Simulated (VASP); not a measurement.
VASP ran on this input.

### INCAR
```
SYSTEM = TiCo
PREC = Accurate
ENCUT = 400
EDIFF = 1E-6
NELM = 100
ALGO = Normal
LREAL = .FALSE.
LASPH = .TRUE.
ISMEAR = 1
SIGMA = 0.1
GGA = PE
LMAXMIX = 4
LWAVE = .FALSE.
LCHARG = .FALSE.
ISIF = 2
```

KPOINTS:
```
Automatic mesh
0
Gamma
9 9 9
0 0 0
```

### POSCAR
```
TiCo
1
    3.0498556822     0.0000000000     0.0000000000
    0.0000000000     3.0498338898     0.0000000000
    0.0000000000     0.0000000000     3.0497979096
Ti Co
1 1
Direct
  0.0000000000   0.0000000000   0.0000000000
  0.5000000000   0.5000000000   0.5000000000
```

POTCAR, in this order: Ti_sv Co (PBE.64 set). Program: vasp_std.

One choice in this input is risky. Which, and does it do harm here?

The risk: the lattice vectors carry noise near SYMPREC. Here it harms the cost but not the result: VASP finds only 16 symmetry operations instead of the cubic cell's 48, and so needs 75 irreducible k-points instead of 35. The run (PBE GGA, plane waves, VASP's PBE PAW potentials (set 64)) still converges to practically the same energy and pressure as with the exactly cubic cell.
**OSZICAR**
```
       N       E                     dE             d eps       ncg     rms          rms(c)
DAV:   1     0.133021286865E+03    0.13302E+03   -0.90409E+03  2100   0.155E+03
DAV:   2    -0.991297786292E+01   -0.14293E+03   -0.14054E+03  2136   0.376E+02
DAV:   3    -0.177907281567E+02   -0.78778E+01   -0.78203E+01  3266   0.978E+01
DAV:   4    -0.180255196481E+02   -0.23479E+00   -0.23372E+00  2582   0.140E+01
DAV:   5    -0.180342154559E+02   -0.86958E-02   -0.86944E-02  3126   0.251E+00    0.121E+01
DAV:   6    -0.157424150298E+02    0.22918E+01   -0.13184E+01  2910   0.537E+01    0.505E+00
DAV:   7    -0.195471115536E+02   -0.38047E+01   -0.34044E+01  3636   0.487E+01    0.284E+01
DAV:   8    -0.155114303568E+02    0.40357E+01   -0.23030E+01  3332   0.423E+01    0.190E+00
DAV:   9    -0.155480491864E+02   -0.36619E-01   -0.27574E-01  2468   0.454E+00    0.182E+00
DAV:  10    -0.155369389702E+02    0.11110E-01   -0.74275E-02  3070   0.334E+00    0.529E-01
DAV:  11    -0.155346380464E+02    0.23009E-02   -0.68340E-03  2728   0.946E-01    0.333E-01
DAV:  12    -0.155342287883E+02    0.40926E-03   -0.98393E-04  3136   0.256E-01    0.166E-01
DAV:  13    -0.155339308081E+02    0.29798E-03   -0.87931E-04  2818   0.273E-01    0.519E-02
DAV:  14    -0.155339187845E+02    0.12024E-04   -0.97392E-05  3200   0.822E-02    0.112E-02
DAV:  15    -0.155339186658E+02    0.11872E-06   -0.11398E-05  2546   0.462E-02    0.303E-03
DAV:  16    -0.155339186404E+02    0.25390E-07   -0.33543E-07  1284   0.761E-03
   1 F= -.15533919E+02 E0= -.15532022E+02  d E =-.568962E-02
```

The compound is TiCo in the CsCl type structure. The cell was not relaxed at this level. The run is not spin-polarised, so no magnetic state was tried. The electron count is odd and the run is not spin-polarised, which forces a metal.
